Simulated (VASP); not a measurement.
# CuC2 with LDA: from relaxation to properties, part 2 of 4

What structure does CuC2 take at this level, and what are its properties? The cell is invented: it takes the structure of COD entry 1537763, Si2Ni (space group 225 there), with all of its atoms replaced by other elements, volume scaled by an estimate. It may not be a known or stable phase. Left out of this account: at least 1 further run (relaxation: a spoilt try).

VASP 6.6.1; LDA; plane waves and PAW (Cu, C); invented cell.

Still holding for the runs below: This run has no spin polarisation. Its electron count is odd, so without a moment it is a metal by construction.

So far. Step 2 (Full relaxation (LDA)): It ends with forces that vanish by symmetry and a pressure of 0.02 GPa. The relaxed cell has a = 4.694 Å (conventional setting).

### Step 3. Second relaxation

The basis stayed that of the start cell while the cell moved. A rerun from the cell reached resets it; the error of the finite cutoff stays.

Input file INCAR:

```
SYSTEM = CuC2
PREC = Accurate
ENCUT = 520
EDIFF = 1E-06
NELM = 100
ISMEAR = -1
SIGMA = 0.05
LREAL = .FALSE.
ALGO = Normal
GGA = CA
LORBIT = 11
LWAVE = .FALSE.
LCHARG = .FALSE.
IBRION = 2
NSW = 60
ISIF = 3
EDIFFG = -0.01
```

Input file POSCAR:

```
CuC2
1.0
    0.0000000000      2.3468404614      2.3468404614
    2.3468404614      0.0000000000      2.3468404614
    2.3468404614      2.3468404614      0.0000000000
Cu C
1 2
Direct
    0.0000000000      0.0000000000      0.0000000000
    0.2500000000      0.2500000000      0.2500000000
    0.7500000000      0.7500000000      0.7500000000
```

Input file KPOINTS:

```
Automatic mesh
0
Gamma
8 8 8
0 0 0
```

PAW data sets: Cu and C (LDA family, release 64).

Run with:

```bash
mpirun -np 1 vasp_std
```

What it wrote:

```text
[... set-up lines as in an earlier step ...]
 entering main loop
       N       E                     dE             d eps       ncg     rms          rms(c)
DAV:   1     0.924527718003E+02    0.92453E+02   -0.94364E+03   818   0.204E+03
DAV:   2    -0.136502079697E+02   -0.10610E+03   -0.10030E+03   829   0.320E+02
DAV:   3    -0.234976254994E+02   -0.98474E+01   -0.91347E+01  1052   0.938E+01
DAV:   4    -0.238678779143E+02   -0.37025E+00   -0.36686E+00   881   0.172E+01
DAV:   5    -0.238758468875E+02   -0.79690E-02   -0.79662E-02   929   0.255E+00    0.267E+01
DAV:   6    -0.361235775624E+02   -0.12248E+02   -0.16856E+02   770   0.541E+02    0.224E+01
DAV:   7    -0.195410474958E+02    0.16583E+02   -0.35296E+01   889   0.185E+02    0.950E+00
DAV:   8    -0.179310279128E+02    0.16100E+01   -0.35193E+00  1155   0.692E+01    0.464E+00
DAV:   9    -0.175115467970E+02    0.41948E+00   -0.18180E+00  1115   0.577E+01    0.129E+00
DAV:  10    -0.175278504830E+02   -0.16304E-01   -0.36211E-01  1054   0.840E+00    0.647E-01
DAV:  11    -0.175243620425E+02    0.34884E-02   -0.79174E-03   918   0.845E-01    0.510E-01
DAV:  12    -0.175338956549E+02   -0.95336E-02   -0.73757E-02  1054   0.120E+01    0.955E-01
DAV:  13    -0.175202859771E+02    0.13610E-01   -0.31827E-02   943   0.856E+00    0.352E-02
DAV:  14    -0.175205101670E+02   -0.22419E-03   -0.20400E-03   990   0.946E-01    0.100E-01
DAV:  15    -0.175204108011E+02    0.99366E-04   -0.13084E-04  1092   0.456E-01    0.490E-02
DAV:  16    -0.175203786290E+02    0.32172E-04   -0.61436E-05  1069   0.326E-01    0.103E-02
DAV:  17    -0.175203784716E+02    0.15736E-06   -0.12497E-05   995   0.559E-02    0.413E-03
DAV:  18    -0.175203786357E+02   -0.16408E-06   -0.32915E-07   392   0.137E-02
   1 F= -.17520379E+02 E0= -.17508513E+02  d E =-.175204E+02
 curvature:   0.00 expect dE= 0.000E+00 dE for cont linesearch  0.000E+00
 trial: gam= 0.00000 g(F)=  0.573E-46 g(S)=  0.370E-03 ort = 0.000E+00 (trialstep = 0.100E+01)
 search vector abs. value=  0.370E-03
 bond charge predicted
       N       E                     dE             d eps       ncg     rms          rms(c)
DAV:   1    -0.175257344613E+02   -0.53560E-02   -0.64213E-02   804   0.892E+00    0.685E-01
DAV:   2    -0.175324527918E+02   -0.67183E-02   -0.77162E-02   839   0.136E+01    0.880E-01
DAV:   3    -0.175204541237E+02    0.11999E-01   -0.33812E-02   814   0.887E+00    0.140E-01
DAV:   4    -0.175201413252E+02    0.31280E-03   -0.11309E-03   984   0.793E-01    0.195E-02
DAV:   5    -0.175201390279E+02    0.22973E-05   -0.42226E-05   891   0.799E-02    0.175E-02
DAV:   6    -0.175201341352E+02    0.48927E-05   -0.23139E-06   425   0.904E-02    0.118E-03
DAV:   7    -0.175201344006E+02   -0.26545E-06   -0.25778E-06   592   0.157E-02
   2 F= -.17520134E+02 E0= -.17508029E+02  d E =0.244235E-03
 trial-energy change:    0.000244  1 .order    0.000110   -0.000370    0.000589
 step:   0.2346(harm=  0.3858)  dis= 0.00000  next Energy=   -17.520420 (dE=-0.417E-04)
 bond charge predicted
       N       E                     dE             d eps       ncg     rms          rms(c)
DAV:   1    -0.175236769326E+02   -0.35428E-02   -0.37565E-02   809   0.681E+00    0.532E-01
DAV:   2    -0.175278541088E+02   -0.41772E-02   -0.47559E-02   834   0.105E+01    0.672E-01
DAV:   3    -0.175205447685E+02    0.73093E-02   -0.19438E-02   819   0.691E+00    0.970E-02
DAV:   4    -0.175203857349E+02    0.15903E-03   -0.67675E-04   966   0.438E-01    0.215E-02
DAV:   5    -0.175203804916E+02    0.52434E-05   -0.21724E-05  1136   0.735E-02    0.129E-02
DAV:   6    -0.175203780235E+02    0.24681E-05   -0.13285E-06   377   0.639E-02    0.744E-04
DAV:   7    -0.175203782592E+02   -0.23569E-06   -0.23153E-06   586   0.143E-02
   3 F= -.17520378E+02 E0= -.17508459E+02  d E =0.376485E-06
 curvature:  -0.18 expect dE=-0.189E-05 dE for cont linesearch -0.189E-05
 trial: gam= 0.00000 g(F)=  0.205E-45 g(S)=  0.104E-04 ort =-0.621E-04 (trialstep = 0.847E+00)
 search vector abs. value=  0.104E-04
 reached required accuracy - stopping structural energy minimisation
```

Wall time 39 s (1 MPI rank of AMD EPYC 7R43, shared host); peak memory 0.11 GiB.

OUTCAR, selected parts (step 3):

```text
  LATTYP: Found a face centered cubic cell.
 ALAT       =     4.6936809228

The static configuration has the point symmetry O_h .

 Found     29 irreducible k-points:

   ENCUT  =  520.0 eV  38.22 Ry    6.18 a.u.   6.17  6.17  6.17*2*pi/ulx,y,z

   NELECT =      19.0000    total number of electrons

 E-fermi :   7.6204

 k-point     1 :       0.0000    0.0000    0.0000
  band No.  band energies     occupation
    ...
      3       0.7650      2.00000
      4       0.7650      2.00000
      5       3.0706      2.00000
      6       3.0706      2.00000
      7       3.4738      2.00000
      8       8.7096      0.00000
      9       8.7096      0.00000
     10       8.7096      0.00000
     11       9.9335      0.00000
     12       9.9335      0.00000
    ...

 k-point     2 :       0.1250    0.0000    0.0000
  band No.  band energies     occupation
    ...
      4       0.8690      2.00000
      5       3.0260      2.00000
      6       3.0260      2.00000
      7       4.1001      2.00000
      8       7.6402      0.80499
      9       8.3539      0.00000
     10       8.3539      0.00000
     11       9.8098      0.00000
     12       9.8098      0.00000
     13      10.0546      0.00000

  Total       -0.0146886     -0.0146886     -0.0146886      0.0000000     -0.0000000      0.0000000
  in kB       -0.9094542     -0.9094542     -0.9094542      0.0000000     -0.0000000      0.0000000
  external PRESSURE =      -0.9094542 kB  Pullay stress =       0.0000000 kB

  energy-cutoff  :      520.00
  volume of cell :       25.88
      direct lattice vectors                 reciprocal lattice vectors
     0.000000000  2.347616080  2.347616080    -0.212982014  0.212982014  0.212982014
     2.347616080  0.000000000  2.347616080     0.212982014 -0.212982014  0.212982014
     2.347616080  2.347616080  0.000000000     0.212982014  0.212982014 -0.212982014

 POSITION                                       TOTAL-FORCE (eV/Angst)
 -----------------------------------------------------------------------------------
      0.00000      0.00000      0.00000         0.000000     -0.000000      0.000000
      1.17381      1.17381      1.17381         0.000000      0.000000      0.000000
      3.52142      3.52142      3.52142        -0.000000     -0.000000     -0.000000
 -----------------------------------------------------------------------------------
    total drift:                               -0.000000     -0.000000      0.000000

  FREE ENERGIE OF THE ION-ELECTRON SYSTEM (eV)
  ---------------------------------------------------
  free  energy   TOTEN  =       -17.5203782592 eV

  energy  without entropy=      -17.4965391269  energy(sigma->0) =      -17.50845869

 total charge
# of ion       s       p       d       tot
------------------------------------------
    1        0.522   0.791   9.075  10.388
    2        0.955   1.218   0.000   2.173
    3        0.955   1.218   0.000   2.173
--------------------------------------------------
tot          2.431   3.228   9.075  14.734

[... 5 parts as in an earlier step ...]

[... 6 further parts left out ...]
```

Little changed from the start: no atom moved by 0.005 Å and no cell edge by 0.1 %.

Numbers from this step:

| Property | Result |
| --- | --- |
| Fermi energy | 7.620 eV |
| pressure | -0.09095 GPa |
| SCF cycles over all ionic steps | 32 |

It ends with forces that vanish by symmetry and a pressure of -0.09 GPa. The volume moved by only 0.10 %, so the volume is settled.

### Step 4. Density, ELF and potential (LDA)

The relaxed cell gets a fresh self-consistent run, on a basis set for its own volume, to fix the density and to check the remaining stress.

Edit INCAR of step 3 so:

```diff
@@ -12,6 +12,5 @@
 LWAVE = .FALSE.
-LCHARG = .FALSE.
-IBRION = 2
-NSW = 60
-ISIF = 3
-EDIFFG = -0.01
+LCHARG = .TRUE.
+ISIF = 2
+LELF = .TRUE.
+LVHAR = .TRUE.
```

Input file POSCAR:

```
CuC2
1.0
    0.0000000000      2.3476160804      2.3476160804
    2.3476160804      0.0000000000      2.3476160804
    2.3476160804      2.3476160804      0.0000000000
Cu C
1 2
Direct
    0.0000000000      0.0000000000      0.0000000000
    0.2500000000      0.2500000000      0.2500000000
    0.7500000000      0.7500000000      0.7500000000
```

KPOINTS is that of step 3.

Run with:

```bash
mpirun -np 1 vasp_std
```

What it wrote:

```text
[... set-up lines as in an earlier step ...]
 entering main loop
       N       E                     dE             d eps       ncg     rms          rms(c)
DAV:   1     0.101139688469E+03    0.10114E+03   -0.94275E+03   786   0.203E+03
DAV:   2    -0.133667854476E+02   -0.11451E+03   -0.10900E+03   829   0.338E+02
DAV:   3    -0.234265583698E+02   -0.10060E+02   -0.93334E+01   973   0.953E+01
DAV:   4    -0.238608776371E+02   -0.43432E+00   -0.42936E+00   933   0.186E+01
DAV:   5    -0.238727773192E+02   -0.11900E-01   -0.11897E-01   946   0.323E+00    0.267E+01
DAV:   6    -0.361397861406E+02   -0.12267E+02   -0.16863E+02   770   0.541E+02    0.224E+01
DAV:   7    -0.195466585171E+02    0.16593E+02   -0.35317E+01   889   0.184E+02    0.951E+00
DAV:   8    -0.179330932200E+02    0.16136E+01   -0.35184E+00  1147   0.692E+01    0.465E+00
DAV:   9    -0.175103864219E+02    0.42271E+00   -0.18103E+00  1099   0.578E+01    0.129E+00
DAV:  10    -0.175278504275E+02   -0.17464E-01   -0.37512E-01  1067   0.855E+00    0.639E-01
DAV:  11    -0.175246467794E+02    0.32036E-02   -0.78840E-03   844   0.858E-01    0.523E-01
DAV:  12    -0.175361116544E+02   -0.11465E-01   -0.83040E-02  1069   0.128E+01    0.103E+00
DAV:  13    -0.175202964998E+02    0.15815E-01   -0.37290E-02   943   0.931E+00    0.306E-02
DAV:  14    -0.175205576255E+02   -0.26113E-03   -0.23226E-03  1001   0.108E+00    0.106E-01
DAV:  15    -0.175204541087E+02    0.10352E-03   -0.14511E-04  1132   0.449E-01    0.562E-02
DAV:  16    -0.175204106386E+02    0.43470E-04   -0.90218E-05  1053   0.409E-01    0.762E-03
DAV:  17    -0.175204115875E+02   -0.94891E-06   -0.14248E-05   842   0.370E-02    0.575E-03
DAV:  18    -0.175204116102E+02   -0.22711E-07   -0.31496E-07   377   0.640E-03
   1 F= -.17520412E+02 E0= -.17508489E+02  d E =-.238453E-01
```

Run time: 23 s. Hardware: 1 MPI rank; peak memory 0.1 GiB.

From OUTCAR (step 4):

```text
  LATTYP: Found a face centered cubic cell.
 ALAT       =     4.6952321608

The static configuration has the point symmetry O_h .

 Found     29 irreducible k-points:

   NELECT =      19.0000    total number of electrons

 E-fermi :   7.6201

 k-point     1 :       0.0000    0.0000    0.0000
  band No.  band energies     occupation
    ...
      3       0.7644      2.00000
      4       0.7644      2.00000
      5       3.0694      2.00000
      6       3.0694      2.00000
      7       3.4738      2.00000
      8       8.7091      0.00000
      9       8.7091      0.00000
     10       8.7091      0.00000
     11       9.9334      0.00000
     12       9.9334      0.00000
    ...

 k-point     2 :       0.1250    0.0000    0.0000
  band No.  band energies     occupation
    ...
      4       0.8683      2.00000
      5       3.0249      2.00000
      6       3.0249      2.00000
      7       4.0999      2.00000
      8       7.6398      0.80551
      9       8.3534      0.00000
     10       8.3534      0.00000
     11       9.8096      0.00000
     12       9.8096      0.00000
     13      10.0545      0.00000

  Total        0.0516008      0.0516008      0.0516008      0.0000000      0.0000000     -0.0000000
  in kB        3.1948864      3.1948864      3.1948864      0.0000000      0.0000000     -0.0000000
  external PRESSURE =       3.1948864 kB  Pullay stress =       0.0000000 kB

 POSITION                                       TOTAL-FORCE (eV/Angst)
 -----------------------------------------------------------------------------------
      0.00000      0.00000      0.00000        -0.000000      0.000000     -0.000000
      1.17381      1.17381      1.17381        -0.000000     -0.000000     -0.000000
      3.52142      3.52142      3.52142         0.000000      0.000000      0.000000
 -----------------------------------------------------------------------------------
    total drift:                               -0.000000     -0.000000      0.000000

  FREE ENERGIE OF THE ION-ELECTRON SYSTEM (eV)
  ---------------------------------------------------
  free  energy   TOTEN  =       -17.5204116102 eV

  energy  without entropy=      -17.4965662714  energy(sigma->0) =      -17.50848894

 total charge
# of ion       s       p       d       tot
------------------------------------------
    1        0.522   0.791   9.075  10.388
    2        0.954   1.218   0.000   2.173
    3        0.954   1.218   0.000   2.173
--------------------------------------------------
tot          2.431   3.228   9.075  14.734

[... 7 parts as in an earlier step ...]

[... 5 further parts left out ...]
```

Numbers from this step:

- SCF cycles: 18
- pressure: 0.3195 GPa

Valence electrons inside each PAW sphere by angular momentum. Sphere charges, by row:

| atom | s (e) | p (e) | d (e) | tot (e) |
| --- | --- | --- | --- | --- |
| Cu1 | 0.522 | 0.791 | 9.075 | 10.39 |
| C2 | 0.954 | 1.218 | 0 | 2.173 |
| C3 | 0.954 | 1.218 | 0 | 2.173 |

ELF in the ac plane of a cell with a along [110], b along [-110] and c along [001] of the cube at fractional y = 0.000, with atoms of Cu and C within 0.2 Å of it. It is the smooth field of the valence electrons, not physical close to the nuclei.

Ten even steps from '_' (0.01) to '@' (0.76), each cell a mean:
```
__..--**####==::____..--**####==::__
..::**@@%%@@%%==::..::**@@%%@@%%==::
::--%%%%--**@@++::::--%%%%--**@@++::
..--##%%++##%%==....--##%%++##%%==..
__..==##@@%%**::____..==##@@%%**::__
____..==++++::________..==++++::____
____::++##**==..______::++##**==..__
__..++%%%%%%##--..__..++%%%%%%##--..
..--%%%%--++@@++::..--%%%%--++@@++::
::--##@@++%%@@++::::--##@@++%%@@++::
__::++%%@@@@**--..__::++%%@@@@**--..
____::==++++--..______::==++++--..__
```
Columns run along a (6.6 Å), rows up along c (4.7 Å), edges of the conventional cell, whose origin can differ from the input's. Atoms in or near the plane, at fractional coordinates: Cu at (0.00, 0.00), Cu at (0.50, 0.00), C at (0.25, 0.25), C at (0.75, 0.25), C at (0.25, 0.75), C at (0.75, 0.75).

Valence density in the ac plane of a cell with a along [110], b along [-110] and c along [001] of the cube at fractional y = 0.000, with atoms of Cu and C within 0.2 Å of it. It is the smooth field of the valence electrons, not physical close to the nuclei.

Ten steps, logarithmic in the rise over the least value, from '0' (0 e/Å³) to '9' (14 e/Å³), each cell a mean:
```
973333358973333358
643444335643444335
223555422223555422
113455321113455321
001343210001343210
001222100001222100
001232100001232100
012444310012444310
113455421113455421
333455433333455433
753344347753344347
984222369984222369
```
Columns run along a (6.6 Å), rows up along c (4.7 Å), edges of the conventional cell, whose origin can differ from the input's. Atoms in or near the plane, at fractional coordinates: Cu at (0.00, 0.00), Cu at (0.50, 0.00), C at (0.25, 0.25), C at (0.75, 0.25), C at (0.25, 0.75), C at (0.75, 0.75).

Electrostatic potential energy in the ac plane of a cell with a along [110], b along [-110] and c along [001] of the cube at fractional y = 0.000, with atoms of Cu and C within 0.2 Å of it. With pseudopotentials it is smooth inside the atoms' cores, unlike the true potential.

Ten even steps from '_' (-51 eV) to '@' (4 eV), each cell a mean:
```
__::**%%%%%%%%==____::**%%%%%%%%==__
==**%%**--==####====**%%**--==####==
%%@@%%::--..**%%%%%%@@%%::--..**%%%%
@@@@%%--....**@@@@@@@@%%--....**@@@@
@@@@@@%%**##@@@@@@@@@@@@%%**##@@@@@@
@@@@@@@@@@@@@@@@@@@@@@@@@@@@@@@@@@@@
@@@@@@@@%%%%@@@@@@@@@@@@@@%%%%@@@@@@
@@@@@@**--==%%@@@@@@@@@@**--==%%@@@@
@@@@%%::--..**@@@@@@@@%%::--..**@@@@
##%%%%--....**%%####%%%%--....**%%##
::==####**##%%++::::==####**##%%++::
__..**@@@@@@%%--____..**@@@@@@%%--__
```
Columns run along a (6.6 Å; values clipped at the 3rd and 97th percentile), rows up along c (4.7 Å), edges of the conventional cell, whose origin can differ from the input's. Atoms in or near the plane, at fractional coordinates: Cu at (0.00, 0.00), Cu at (0.50, 0.00), C at (0.25, 0.25), C at (0.75, 0.25), C at (0.25, 0.75), C at (0.75, 0.75).

In this run the pressure is 0.32 GPa, with stress components up to 0.32 GPa and forces up to 0.000 eV/Å, which can come from another mesh, basis or smearing than the relaxation's or from a relaxation that stopped early.

(Part 2 of 4 ends here.)

[Lines on the potential files, build, host, timing and source positions are cut from VASP's logs without a mark.]

[Logs are printed without paths, hosts, clocks, repeated set-up lines and the standing remarks that a program may print on its own settings, such as how far it seeks lower states.]

[Hosts, paths, dates, database ids (printed as entryN), source tags and the programs' standing remarks are cut or masked in the printed files.]

[A measured line is paired with the nearest computed mode of its activity, which favours agreement.]

[In band tables of VASP the shares of atoms and orbitals are scaled to a sum of 1 inside the atoms' spheres.]
